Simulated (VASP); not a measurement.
Method: vdW-DF2, VASP's PBE PAW potentials (set 64) (plane waves; VASP 6.6.1).

Input for VASP

### POSCAR
```
NbC
3.1974260
  0.0000000000   0.7071067010   0.7071067010
  0.7071067010   0.0000000000   0.7071067010
  0.7071067010   0.7071067010   0.0000000000
Nb C
1 1
Direct
  0.0000000000   0.0000000000   0.0000000000
  0.5000000000   0.5000000000   0.5000000000
```

### KPOINTS
```
Automatic mesh
0
Gamma
14 14 14
0 0 0
```

### INCAR
```
# general
SYSTEM   = NbC
PREC     = Accurate
ENCUT    = 520   # plane-wave cut-off (eV)
LREAL    = .FALSE.
LASPH    = .TRUE.   # aspherical one-centre terms

# electronic loop
EDIFF    = 1E-7
NELM     = 100   # most electronic steps
ALGO     = Normal
LMAXMIX  = 4   # l cut-off of mixed one-centre charges

# smearing
ISMEAR   = 1
SIGMA    = 0.1   # width (eV)

# functional
GGA      = ML
LUSE_VDW = .TRUE.
AGGAC    = 0.0
ZAB_VDW  = -1.8867

# ions
ISIF     = 2   # forces and stress, cell fixed

# output
LWAVE    = .FALSE.
LCHARG   = .FALSE.
```

POTCAR, in this order: Nb_sv C (PBE.64 set). Program: vasp_std.

### Question
Estimate the energy per atom (σ→0), pressure, band gap (on the k-mesh).

### Answer

```
Property                                                    Result
------------------------  ----------------------------------------
energy per atom (σ→0)                               -7.400 eV/atom
band gap (on the k-mesh)  none (metal, semimetal or under 0.01 eV)
pressure                                                  8.43 GPa
```

OSZICAR:
```
...
DAV:  10    -0.148010904020E+02   -0.70186E-03   -0.18804E-03  3052   0.477E-01    0.160E-01
DAV:  11    -0.148010733793E+02    0.17023E-04   -0.24788E-04  3300   0.175E-01    0.256E-02
DAV:  12    -0.148010825797E+02   -0.92005E-05   -0.57966E-05  3552   0.747E-02    0.101E-02
DAV:  13    -0.148010831667E+02   -0.58704E-06   -0.66806E-06  3532   0.275E-02    0.255E-03
DAV:  14    -0.148010830218E+02    0.14494E-06   -0.69462E-07  3488   0.806E-03    0.374E-03
DAV:  15    -0.148010831267E+02   -0.10490E-06   -0.29796E-07  2788   0.607E-03    0.532E-04
DAV:  16    -0.148010830775E+02    0.49158E-07   -0.93560E-09  1616   0.151E-03
   1 F= -.14801083E+02 E0= -.14800839E+02  d E =-.730749E-03
```

The compound is NbC in the rock salt structure. This cell is one point of a volume scan, at 0.97 of the reference volume. The electron count is odd and the run is not spin-polarised, which forces a metal.
